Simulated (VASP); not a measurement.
OSZICAR of a VASP run on ZrS2 (1T layered):

**OSZICAR**
```
...
DAV:   5    -0.308696328788E+02   -0.31141E-02   -0.72079E-03  1080   0.723E-01    0.246E-01
DAV:   6    -0.308693146723E+02    0.31821E-03   -0.21939E-03   808   0.497E-01    0.129E-01
DAV:   7    -0.308699365796E+02   -0.62191E-03   -0.19640E-03  1088   0.413E-01    0.620E-02
DAV:   8    -0.308701757188E+02   -0.23914E-03   -0.38359E-04  1000   0.203E-01    0.217E-02
DAV:   9    -0.308701474634E+02    0.28255E-04   -0.43642E-05   984   0.515E-02    0.100E-02
DAV:  10    -0.308701800820E+02   -0.32619E-04   -0.35835E-05   792   0.564E-02    0.686E-03
DAV:  11    -0.308701789004E+02    0.11816E-05   -0.56663E-06   992   0.205E-02    0.757E-03
DAV:  12    -0.308701789296E+02   -0.29199E-07   -0.12395E-06   528   0.944E-03
   6 F= -.30870179E+02 E0= -.30870179E+02  d E =-.577554E-02
       N       E                     dE             d eps       ncg     rms          rms(c)
DAV:   1    -0.308953357274E+02   -0.25157E-01   -0.40771E+00   768   0.148E+01    0.176E+00
DAV:   2    -0.308789565685E+02    0.16379E-01   -0.24219E-01   808   0.450E+00    0.102E+00
DAV:   3    -0.308746253374E+02    0.43312E-02   -0.27365E-02  1168   0.117E+00    0.474E-01
DAV:   4    -0.308732583610E+02    0.13670E-02   -0.78775E-03  1136   0.595E-01    0.233E-01
DAV:   5    -0.308740961895E+02   -0.83783E-03   -0.21567E-03  1152   0.388E-01    0.202E-01
DAV:   6    -0.308740662605E+02    0.29929E-04   -0.53813E-04   800   0.249E-01    0.998E-02
DAV:   7    -0.308742029732E+02   -0.13671E-03   -0.60704E-04   920   0.219E-01    0.520E-02
DAV:   8    -0.308742616344E+02   -0.58661E-04   -0.11250E-04   952   0.112E-01    0.118E-02
DAV:   9    -0.308742686549E+02   -0.70205E-05   -0.75720E-06  1056   0.237E-02    0.934E-03
DAV:  10    -0.308742654322E+02    0.32227E-05   -0.18111E-06   680   0.123E-02    0.301E-03
DAV:  11    -0.308742642841E+02    0.11482E-05   -0.16685E-06   568   0.131E-02    0.273E-03
DAV:  12    -0.308742645482E+02   -0.26416E-06   -0.43219E-07   384   0.625E-03
   7 F= -.30874265E+02 E0= -.30874265E+02  d E =-.986116E-02
       N       E                     dE             d eps       ncg     rms          rms(c)
DAV:   1    -0.308822187601E+02   -0.79545E-02   -0.62054E-01   768   0.606E+00    0.742E-01
DAV:   2    -0.308771848576E+02    0.50339E-02   -0.44013E-02   808   0.175E+00    0.393E-01
DAV:   3    -0.308771815275E+02    0.33301E-05   -0.41782E-03  1000   0.493E-01    0.239E-01
DAV:   4    -0.308766474414E+02    0.53409E-03   -0.22596E-03  1120   0.324E-01    0.911E-02
DAV:   5    -0.308769472191E+02   -0.29978E-03   -0.92793E-04   800   0.339E-01    0.726E-02
DAV:   6    -0.308770401093E+02   -0.92890E-04   -0.21649E-04   768   0.176E-01    0.295E-02
DAV:   7    -0.308770640893E+02   -0.23980E-04   -0.55036E-05   808   0.821E-02    0.167E-02
DAV:   8    -0.308770702533E+02   -0.61640E-05   -0.12964E-05   936   0.352E-02    0.568E-03
DAV:   9    -0.308770734104E+02   -0.31571E-05   -0.24728E-06   896   0.148E-02    0.417E-03
DAV:  10    -0.308770716395E+02    0.17709E-05   -0.80070E-07   424   0.934E-03    0.165E-03
DAV:  11    -0.308770727929E+02   -0.11535E-05   -0.33817E-07   384   0.597E-03    0.955E-04
DAV:  12    -0.308770726082E+02    0.18471E-06   -0.60020E-08   384   0.210E-03
   8 F= -.30877073E+02 E0= -.30877073E+02  d E =-.280806E-02
       N       E                     dE             d eps       ncg     rms          rms(c)
DAV:   1    -0.309228925621E+02   -0.45820E-01   -0.55050E+00   768   0.180E+01    0.233E+00
DAV:   2    -0.308827687479E+02    0.40124E-01   -0.41852E-01   816   0.525E+00    0.123E+00
DAV:   3    -0.308831419580E+02   -0.37321E-03   -0.33401E-02  1032   0.141E+00    0.765E-01
DAV:   4    -0.308781421716E+02    0.49998E-02   -0.22184E-02  1136   0.990E-01    0.261E-01
DAV:   5    -0.308807727955E+02   -0.26306E-02   -0.81660E-03   776   0.995E-01    0.204E-01
DAV:   6    -0.308818208870E+02   -0.10481E-02   -0.15650E-03   768   0.466E-01    0.837E-02
DAV:   7    -0.308818601221E+02   -0.39235E-04   -0.39404E-04   832   0.211E-01    0.498E-02
DAV:   8    -0.308819602324E+02   -0.10011E-03   -0.11215E-04   896   0.108E-01    0.147E-02
DAV:   9    -0.308819772327E+02   -0.17000E-04   -0.29220E-05   920   0.516E-02    0.136E-02
DAV:  10    -0.308819727220E+02    0.45107E-05   -0.10411E-05   800   0.336E-02    0.503E-03
DAV:  11    -0.308819784232E+02   -0.57012E-05   -0.33273E-06   776   0.204E-02    0.334E-03
DAV:  12    -0.308819774506E+02    0.97254E-06   -0.35192E-07   384   0.618E-03
   9 F= -.30881977E+02 E0= -.30881977E+02  d E =-.771290E-02
       N       E                     dE             d eps       ncg     rms          rms(c)
DAV:   1    -0.310280541875E+02   -0.14608E+00   -0.21243E+01   768   0.351E+01    0.509E+00
DAV:   2    -0.308880244060E+02    0.14003E+00   -0.18051E+00   824   0.104E+01    0.258E+00
DAV:   3    -0.308863082861E+02    0.17161E-02   -0.11600E-01  1096   0.268E+00    0.171E+00
DAV:   4    -0.308658186390E+02    0.20490E-01   -0.10170E-01  1128   0.214E+00    0.559E-01
DAV:   5    -0.308760135130E+02   -0.10195E-01   -0.30539E-02   872   0.188E+00    0.390E-01
DAV:   6    -0.308790559882E+02   -0.30425E-02   -0.48667E-03   768   0.805E-01    0.186E-01
DAV:   7    -0.308791886880E+02   -0.13270E-03   -0.20875E-03   792   0.498E-01    0.112E-01
DAV:   8    -0.308797702863E+02   -0.58160E-03   -0.54413E-04   864   0.254E-01    0.306E-02
DAV:   9    -0.308798368148E+02   -0.66528E-04   -0.10604E-04   960   0.101E-01    0.269E-02
DAV:  10    -0.308798304540E+02    0.63608E-05   -0.44832E-05   824   0.701E-02    0.731E-03
DAV:  11    -0.308798519930E+02   -0.21539E-04   -0.25572E-05   768   0.545E-02    0.543E-03
DAV:  12    -0.308798496182E+02    0.23748E-05   -0.24416E-06   872   0.164E-02    0.386E-03
DAV:  13    -0.308798515045E+02   -0.18862E-05   -0.21102E-07   392   0.482E-03    0.149E-03
DAV:  14    -0.308798507544E+02    0.75004E-06   -0.11524E-07   384   0.342E-03
  10 F= -.30879851E+02 E0= -.30879851E+02  d E =-.558621E-02
       N       E                     dE             d eps       ncg     rms          rms(c)
DAV:   1    -0.310142406887E+02   -0.13439E+00   -0.89255E+00   768   0.226E+01    0.269E+00
DAV:   2    -0.308834388095E+02    0.13080E+00   -0.58532E-01   768   0.617E+00    0.133E+00
DAV:   3    -0.308836105459E+02   -0.17174E-03   -0.75165E-02   976   0.202E+00    0.794E-01
DAV:   4    -0.308770545702E+02    0.65560E-02   -0.27390E-02  1112   0.116E+00    0.396E-01
DAV:   5    -0.308820910041E+02   -0.50364E-02   -0.95639E-03   776   0.106E+00    0.317E-01
DAV:   6    -0.308799479674E+02    0.21430E-02   -0.67855E-03   768   0.998E-01    0.136E-01
DAV:   7    -0.308827964079E+02   -0.28484E-02   -0.38955E-03   768   0.775E-01    0.536E-02
DAV:   8    -0.308828538166E+02   -0.57409E-04   -0.18005E-04   920   0.122E-01    0.371E-02
DAV:   9    -0.308828680045E+02   -0.14188E-04   -0.15917E-05  1048   0.335E-02    0.147E-02
DAV:  10    -0.308828694032E+02   -0.13987E-05   -0.43415E-06   912   0.187E-02    0.246E-03
DAV:  11    -0.308828710833E+02   -0.16800E-05   -0.18997E-06   656   0.137E-02    0.132E-03
DAV:  12    -0.308828716478E+02   -0.56456E-06   -0.16474E-07   392   0.399E-03
  11 F= -.30882872E+02 E0= -.30882872E+02  d E =-.860710E-02
       N       E                     dE             d eps       ncg     rms          rms(c)
DAV:   1    -0.308830086992E+02   -0.13762E-03   -0.14868E-02   768   0.931E-01    0.112E-01
DAV:   2    -0.308828782801E+02    0.13042E-03   -0.10308E-03   776   0.266E-01    0.590E-02
DAV:   3    -0.308828730665E+02    0.52135E-05   -0.10348E-04   984   0.763E-02    0.372E-02
DAV:   4    -0.308828620883E+02    0.10978E-04   -0.53142E-05  1136   0.499E-02    0.147E-02
DAV:   5    -0.308828684041E+02   -0.63159E-05   -0.21516E-05   784   0.503E-02    0.117E-02
DAV:   6    -0.308828724871E+02   -0.40830E-05   -0.53508E-06   768   0.271E-02    0.535E-03
DAV:   7    -0.308828722815E+02    0.20559E-06   -0.18261E-06   696   0.153E-02
  12 F= -.30882872E+02 E0= -.30882872E+02  d E =-.860773E-02
       N       E                     dE             d eps       ncg     rms          rms(c)
DAV:   1    -0.308819041888E+02    0.96830E-03   -0.85850E-02   768   0.202E+00    0.326E-01
DAV:   2    -0.308828015540E+02   -0.89737E-03   -0.42380E-03   808   0.527E-01    0.133E-01
DAV:   3    -0.308828202434E+02   -0.18689E-04   -0.23911E-04   872   0.154E-01    0.752E-02
DAV:   4    -0.308827795951E+02    0.40648E-04   -0.18304E-04  1088   0.112E-01    0.231E-02
DAV:   5    -0.308828100145E+02   -0.30419E-04   -0.10856E-05   792   0.397E-02    0.152E-02
DAV:   6    -0.308828050913E+02    0.49231E-05   -0.29091E-06   832   0.172E-02    0.871E-03
DAV:   7    -0.308828195026E+02   -0.14411E-04   -0.42546E-06   768   0.265E-02    0.660E-03
DAV:   8    -0.308828147851E+02    0.47175E-05   -0.71498E-07   432   0.106E-02    0.286E-03
DAV:   9    -0.308828195535E+02   -0.47684E-05   -0.40529E-07   384   0.818E-03    0.197E-03
DAV:  10    -0.308828188548E+02    0.69864E-06   -0.75034E-08   384   0.279E-03
  13 F= -.30882819E+02 E0= -.30882819E+02  d E =0.534267E-04
       N       E                     dE             d eps       ncg     rms          rms(c)
DAV:   1    -0.308826681475E+02    0.15141E-03   -0.27045E-02   768   0.113E+00    0.180E-01
DAV:   2    -0.308829621954E+02   -0.29405E-03   -0.13331E-03   808   0.297E-01    0.750E-02
DAV:   3    -0.308829568600E+02    0.53354E-05   -0.76349E-05   880   0.859E-02    0.426E-02
DAV:   4    -0.308829523015E+02    0.45585E-05   -0.56689E-05  1080   0.626E-02    0.122E-02
DAV:   5    -0.308829552311E+02   -0.29296E-05   -0.38004E-06   776   0.238E-02    0.785E-03
DAV:   6    -0.308829560627E+02   -0.83158E-06   -0.91730E-07   464   0.107E-02
  14 F= -.30882956E+02 E0= -.30882956E+02  d E =-.837812E-04
```

### Question
Which electronic solver shows in the log?

### Answer
It is blocked Davidson (ALGO = Normal, or the opening steps of other solvers). The INCAR had ALGO = Normal.

### Question
Can the final energy be trusted as converged?

### Answer
Self-consistency was reached. It stopped with EDIFF = 1E-6, NELM = 100, NSW = 60 and EDIFFG = -0.02 after 14 ionic steps (MS2 meta-GGA, plane waves, VASP's PBE PAW potentials (set 64)). Energy and stress use the plane-wave basis of the starting cell.

The compound is ZrS2 in the 1T layered structure. This run relaxes it. Symmetry was kept, so distortions that lower it aren't found.
